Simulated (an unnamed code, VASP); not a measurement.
# EuSiF: VASP beside the unnamed code

```
Eu Si F
1.0
     4.30023    0.00000    0.00000
     0.00000    4.30023    0.00000
     0.00000    0.00000    4.35680
Eu Si F
1 1 1
Direct
  0.00000 0.00000 0.50000
  0.50000 0.50000 0.50000
  0.50000 0.50000 0.00000
```

Alike in both runs: functional PBE; k mesh 4 × 4 × 4; occupations gaussian, width 0.1 eV; collinear spin.

The unnamed code relaxed the structure, and its values are those at the end. VASP's run is a single point on that final structure, the one shown.

|  | VASP | unnamed code |
| --- | --- | --- |
| version | VASP 6.6.1 | unnamed code |
| potentials or method | VASP PAW PBE potentials, release 64 (Eu, Si, F) | scalar-relativistic, plane waves, PAW |
| plane-wave cutoff (eV) | 520 | 420 |
| valence electrons in the cell | 28 | 28 |

```tsv
	VASP	unnamed code	unnamed code less VASP
gap on the k mesh at the Fermi level (eV)	none	none	-
pressure (GPa)	-0.2	0.0	+0.21
net moment per atom (μB)	2.42	2.43	+0.013
size of the moment on the site where the two differ most (μB)	6.61	6.80	+0.186
```

Site moments also hang on the region over which each program counts them. A gap of «none» marks a metal or a gap that the smearing closes.

Caveats: the k mesh is coarse (spacing up to 0.37 Å⁻¹), so the values aren't converged; spin-orbit coupling is left out, which moves the levels of the heavy elements; a cell with one magnetic atom can't hold antiferromagnetic order, which such compounds often take; without U or exact exchange the f levels are misplaced, which can close gaps and shift moments and volumes. The state reached can hang on the start; a lower one may exist.

How long it took:

|  | VASP | unnamed code |
| --- | --- | --- |
| wall time | not given | 25 s |
| run on | 1 core | 1 thread |
| processor | Intel Xeon Platinum 8375C (Ice Lake) | Intel Xeon 6975P-C (Granite Rapids) |
| launch command | `mpirun -np 1 vasp_std > vasp.out` | `dft run input.yaml --threads 1 --pin off --max-ram 2560MiB --backend cpu --events-out ev --progress --plain --runs-dir out` |

Each time is that of a single run on a host shared with other jobs, which can slow it. The unnamed code's time covers its whole relaxation, of 10 steps. The unnamed code was a development build. These times show the scale of the cost.
